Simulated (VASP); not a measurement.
# LaN (Pm-3m) in VASP: notebook, part 2 of 2

VASP 6.6.1. The steps go on from the part before.

## (4) Single point, r2SCAN

POSCAR reads:

```
LaN
1.0
    3.1661152828      0.0000000000      0.0000000000
    0.0000000000      3.1661152828      0.0000000000
    0.0000000000      0.0000000000      3.1661152828
La N
1 1
Direct
    0.0000000000      0.0000000000      0.0000000000
    0.5000000000      0.5000000000      0.5000000000
```

INCAR.step1 reads:

```
  ALGO = Normal
  EDIFF = 1E-5
  ENCUT = 660
  GGA = PE
  GGA_COMPAT = F
  ISMEAR = -1
  LASPH = T
  LCHARG = F
  LMAXMIX = 6
  LREAL = F
  LWAVE = T
  NBANDS = 15
  NELM = 200
  PREC = Accurate
  SIGMA = 0.02
```

INCAR.step2 reads:

```
  ALGO = Normal
  EDIFF = 1E-6
  ENCUT = 660
  GGA_COMPAT = F
  ISIF = 2
  ISMEAR = -1
  ISTART = 1
  LASPH = T
  LCHARG = F
  LMAXMIX = 6
  LMIXTAU = T
  LREAL = F
  LWAVE = F
  METAGGA = R2SCAN
  NBANDS = 15
  NELM = 200
  PREC = Accurate
  SIGMA = 0.02
```

KPOINTS reads:

```
k-points
0
Gamma
  8 8 8
```

Potentials or basis: VASP PAW PBE potentials, release 64 (La, N).

Command:

```
cat potpaw_PBE.64/La/POTCAR potpaw_PBE.64/N/POTCAR > POTCAR
cp INCAR.step1 INCAR
mpirun -np 1 vasp_std > vasp.out
cp INCAR.step2 INCAR
mpirun -np 1 vasp_std > vasp.out
```

It took 78 s on 1 thread of Intel Xeon 6975P-C (Granite Rapids), shared host; peak memory 0.18 GiB.

The run converged. Its results:

```
Free energy            : -40.8358 eV
Pressure               : -0.4 GPa
Band gap on the k mesh : zero (bands 8 and 9 overlap by 0.18 eV)
```

Levels at points of the mesh, in eV from the Fermi level:
| k point | band 6 | band 7 | band 8 | band 9 | band 10 | band 11 |
| --- | --- | --- | --- | --- | --- | --- |
| (0.00, 0.00, 0.00) | -0.35 | -0.35 | 0.17 | 0.17 | 0.17 | 3.57 |
| (0.50, 0.00, 0.00) | -3.37 | -1.11 | -1.11 | 0.77 | 2.78 | 3.29 |
| (0.50, 0.50, 0.00) | -1.07 | -1.07 | -0.24 | 1.97 | 3.20 | 3.59 |
| (0.50, 0.50, 0.50) | -4.41 | -4.41 | -4.41 | 3.69 | 3.69 | 3.69 |

Caveat: the PAW data sets were made with another functional, which shifts forces and pressure a little; spin-orbit coupling is left out, which moves the levels of the heavy elements.

## (5) Relaxation of cell and atoms, PBEsol

This run uses another cell than the first one, of 15.95 Å³/atom.

INCAR reads:

```
ALGO = Normal
EDIFF = 1E-7
EDIFFG = -0.005
ENCUT = 600
GGA = PS
GGA_COMPAT = False
IBRION = 2
ISIF = 3
ISMEAR = -1
LASPH = True
LCHARG = False
LMAXMIX = 6
LREAL = False
LWAVE = False
NELM = 200
NELMIN = 4
NSW = 80
PREC = Accurate
SIGMA = 0.02
```

KPOINTS is that of step 4.

POSCAR reads:

```
LaN
1.0
    3.1713107258      0.0000000000      0.0000000000
    0.0000000000      3.1713107258      0.0000000000
    0.0000000000      0.0000000000      3.1713107258
La N
1 1
Direct
    0.0000000000      0.0000000000      0.0000000000
    0.5000000000      0.5000000000      0.5000000000
```

Potentials or basis: VASP PAW PBE potentials, release 64 (La, N).

Command:

```
cat potpaw_PBE.64/La/POTCAR potpaw_PBE.64/N/POTCAR > POTCAR
mpirun -np 1 vasp_std > vasp.out
```

OUTCAR:

```text
EDIFF = 1E-7
   EDIFFG = -0.005
   ENCUT = 600
   GGA = PS
   IBRION = 2
   ISIF = 3
   ISMEAR = -1
   LASPH = True
   LREAL = False
   NELM = 200
   NELMIN = 4
   NSW = 80
   PREC = Accurate

 ion  position               nearest neighbor table
   1  0.000  0.000  0.000-
   2  0.500  0.500  0.500-

  LATTYP: Found a simple cubic cell.
 ALAT       =     3.1713107258

  Lattice vectors:

 A1 = (   3.1713107258,   0.0000000000,   0.0000000000)
 A2 = (   0.0000000000,   3.1713107258,   0.0000000000)
 A3 = (   0.0000000000,   0.0000000000,   3.1713107258)

Analysis of symmetry for initial positions (statically):
=====================================================================
 Subroutine PRICEL returns:
 Original cell was already a primitive cell.

 Routine SETGRP: Setting up the symmetry group for a
 simple cubic supercell.

 Subroutine GETGRP returns: Found 48 space group operations
 (whereof 48 operations were pure point group operations)
 out of a pool of 48 trial point group operations.

The static configuration has the point symmetry O_h .

Analysis of symmetry for dynamics (positions and initial velocities):
=====================================================================
 Subroutine PRICEL returns:
 Original cell was already a primitive cell.

 Routine SETGRP: Setting up the symmetry group for a
 simple cubic supercell.

 Subroutine GETGRP returns: Found 48 space group operations
 (whereof 48 operations were pure point group operations)
 out of a pool of 48 trial point group operations.

The dynamic configuration has the point symmetry O_h .

 Subroutine INISYM returns: Found 48 space group operations
 (whereof 48 operations are pure point group operations),
 and found     1 'primitive' translations

----------------------------------------------------------------------------------------

                                     Primitive cell

  volume of cell :      31.8945

  direct lattice vectors                    reciprocal lattice vectors
[... 97 lines left out ...]
   PSTRESS=    0.0 pullay stress
   NELECT =      16.0000    total number of electrons
   NUPDOWN=      -1.0000    fix difference up-down
   EMIN   =  10.00;   EMAX   =-10.00  energy-range for DOS
   EFERMI =   0.00;   METHOD = LEGACY
   ISMEAR =    -1;   SIGMA  =   0.02  broadening in eV -4-tet -1-fermi 0-gaus
   EFERMI_NEDOS =   21; number of points for ismear=-14 and -15
   IALGO  =     38    algorithm
   IMIX   =      4    mixing-type and parameters
     AMIX     =   0.40;   BMIX     =  1.00
     AMIX_MAG =   1.60;   BMIX_MAG =  1.00
  volume/ion in A,a.u.               =      15.95       107.62
  Fermi-wavevector in a.u.,A,eV,Ry     =   1.300797  2.458149 23.022031  1.692072
  Thomas-Fermi vector in A             =   2.431972
   LORBIT       =      0    0 simple, 1 ext, 2 COOP (PROOUT), +10 PAW based schemes
   GGA     = PS    functional components
   LHFCALC =     F    Hartree Fock is set to
   AEXX    =    0.0000 exact exchange contribution
   IVDW    =     0    specifies the selected vdW correction
   LEPSILON=     F    determine dielectric tensor
   LRPA    =     F    only Hartree local field effects (RPA)
 conjugate gradient relaxation of ions
 non-spin polarized calculation
  energy-cutoff  :      600.00
  volume of cell :       31.89
 maximum number of plane-waves:      1080
 NGX is ok and might be reduce to    28
   NGX = 13   NGY = 13   NGZ = 13

--------------------------------------- Ionic step        1  -------------------------------------------

 number of electron      15.9999999 magnetization

 Free energy of the ion-electron system (eV)
  ---------------------------------------------------
  ext. energy  EPLUGINS =         0.00000000
  ---------------------------------------------------
  free energy    TOTEN  =       -15.66157869 eV

  energy without entropy =      -15.66114756  energy(sigma->0) =      -15.66136313

 E-fermi :   9.8542     XC(G=0): -11.7216

 val. band max:        9.7797366645   @ k =   0.1250   0.1250   0.0000
 cond. band min:       9.8967922228   @ k =   0.1250   0.0000   0.0000
 fundamental gap:      0.1170555583
 Fermi energy:         9.8541999323

 k-point     1 :       0.0000    0.0000    0.0000
  band No.  band energies     occupation
      1     -22.3069      2.00000
      2      -4.6112      2.00000
      3      -4.6112      2.00000
      4      -4.6112      2.00000
      5      -2.4607      2.00000
      6       9.2349      2.00000
      7       9.2349      2.00000
      8      10.0597      0.00007
      9      10.0597      0.00007
     10      10.0597      0.00007
     11      13.1224      0.00000
     12      13.1224      0.00000
[... 416 lines left out ...]
--------------------------------------- Ionic step        3  -------------------------------------------

 number of electron      15.9999999 magnetization

 Free energy of the ion-electron system (eV)
  ---------------------------------------------------
  ext. energy  EPLUGINS =         0.00000000
  ---------------------------------------------------
  free energy    TOTEN  =       -15.68912036 eV

  energy without entropy =      -15.68871153  energy(sigma->0) =      -15.68891594

 E-fermi :  10.4286     XC(G=0): -11.9543

 val. band max:       10.3453838296   @ k =   0.1250   0.1250   0.0000
 cond. band min:      10.4752741089   @ k =   0.1250   0.0000   0.0000
 fundamental gap:      0.1298902793
 Fermi energy:        10.4285910271

 k-point     1 :       0.0000    0.0000    0.0000
  band No.  band energies     occupation
      1     -21.7154      2.00000
      2      -3.8537      2.00000
      3      -3.8537      2.00000
      4      -3.8537      2.00000
      5      -1.9878      2.00000
      6       9.7147      2.00000
      7       9.7147      2.00000
      8      10.6548      0.00002
      9      10.6548      0.00002
     10      10.6548      0.00002
     11      13.8421      0.00000
     12      13.8421      0.00000
[... 374 lines left out ...]
  FREE ENERGIE OF THE ION-ELECTRON SYSTEM (eV)
  ---------------------------------------------------
  free  energy   TOTEN  =       -15.6891203557 eV

  energy  without entropy=      -15.6887115270  energy(sigma->0) =      -15.68891594

 reached required accuracy - stopping structural energy minimisation
```

OSZICAR:

```text
N       E                     dE             d eps       ncg     rms          rms(c)
DAV:   1     0.135872477829E+03    0.13587E+03   -0.68216E+03   856   0.224E+03
DAV:   2    -0.741318676013E+00   -0.13661E+03   -0.13212E+03  1208   0.283E+02
DAV:   3    -0.166016741008E+02   -0.15860E+02   -0.15447E+02  1288   0.129E+02
[... 36 lines left out ...]
DAV:   7    -0.156891149253E+02   -0.13770E-04   -0.11237E-04  1408   0.851E-02    0.105E-02
DAV:   8    -0.156891177972E+02   -0.28719E-05   -0.23218E-05  1352   0.528E-02    0.407E-03
DAV:   9    -0.156891197351E+02   -0.19379E-05   -0.12891E-05  1236   0.359E-02    0.202E-03
DAV:  10    -0.156891201560E+02   -0.42098E-06   -0.30751E-06  1480   0.162E-02    0.167E-03
DAV:  11    -0.156891203947E+02   -0.23867E-06   -0.35638E-07  1096   0.654E-03    0.510E-04
DAV:  12    -0.156891203557E+02    0.39040E-07   -0.21187E-08   564   0.223E-03
   3 F= -.15689120E+02 E0= -.15688916E+02  d E =-.275417E-01
```

It took 46 s on 1 thread of Intel Xeon 6975P-C (Granite Rapids), shared host; peak memory 0.19 GiB.

What came out:

* Free energy: -15.6891 eV
* Relaxed volume: 15.23 Å³/atom
* Relaxed cell: a = 3.123 Å, b = 3.123 Å, c = 3.123 Å, α = 90.00°, β = 90.00°, γ = 90.00°
* Space group after relaxing (to 0.1 Å): Pm-3m (No. 221)
* Energy gained by relaxing: 13.8 meV/atom
* Ionic steps: 3
* Pressure after relaxing: 0.0 GPa
* Band gap on the k mesh: zero (bands 8 and 9 overlap by 0.46 eV)

Step by step:
```tsv
step	energy change (eV)	largest force (eV/Å)	pressure (GPa)	volume (Å³)
1	0.0000	0.0000	-5.84	31.89
2	-0.0071	0.0000	5.85	29.29
3	-0.0275	0.0000	-0.03	30.45
```

Final structure:
```
La N
1.0
     3.12276    0.00000    0.00000
     0.00000    3.12276    0.00000
     0.00000    0.00000    3.12276
La N
1 1
Direct
  0.00000 0.00000 0.00000
  0.50000 0.50000 0.50000
```

Levels at points of the mesh, in eV from the Fermi level:
| k point | band 5 | band 6 | band 7 | band 8 | band 9 | band 10 | band 11 | band 12 |
| --- | --- | --- | --- | --- | --- | --- | --- | --- |
| (0.00, 0.00, 0.00) | -12.42 | -0.71 | -0.71 | 0.23 | 0.23 | 0.23 | 3.41 | 3.41 |
| (0.50, 0.00, 0.00) | -10.25 | -3.45 | -1.11 | -1.11 | 0.47 | 2.51 | 3.16 | 3.58 |
| (0.50, 0.50, 0.00) | -12.29 | -1.00 | -1.00 | -0.25 | 1.68 | 3.05 | 3.48 | 3.48 |
| (0.50, 0.50, 0.50) | -11.37 | -4.53 | -4.53 | -4.53 | 3.59 | 3.59 | 3.59 | 4.06 |

Caveat: the PAW data sets were made with another functional, which shifts forces and pressure a little; spin-orbit coupling is left out, which moves the levels of the heavy elements.

## (6) The runs side by side

```tsv
task	level	potentials or basis	cell	cutoff (eV)	gap on the mesh (eV)	pressure (GPa)
single point	PBE	VASP PAW PBE potentials, release 64 (La, N)	a = 3.166 Å, 2 atoms	600	none	0.3
single point	LDA	VASP PAW LDA potentials, release 64 (La, N)	a = 3.166 Å, 2 atoms	600	none	-8.4
single point	r2SCAN	VASP PAW PBE potentials, release 64 (La, N)	a = 3.166 Å, 2 atoms	660	none	-0.4
relaxation of cell and atoms	PBEsol	VASP PAW PBE potentials, release 64 (La, N)	relaxed from a = 3.171 Å, 2 atoms	600	none	0.0
```

Alike in all rows: no spin polarisation; k mesh 8 × 8 × 8; smearing fermi-dirac 0.02 eV.

Caveats: spin-orbit coupling is left out, which moves the levels of the heavy elements; the PAW data sets were made with another functional, which shifts forces and pressure a little (at least some runs); the cell stands under tension (at least some runs).

Total energies depend on the potentials used, so only differences within one code and one set of settings carry meaning.
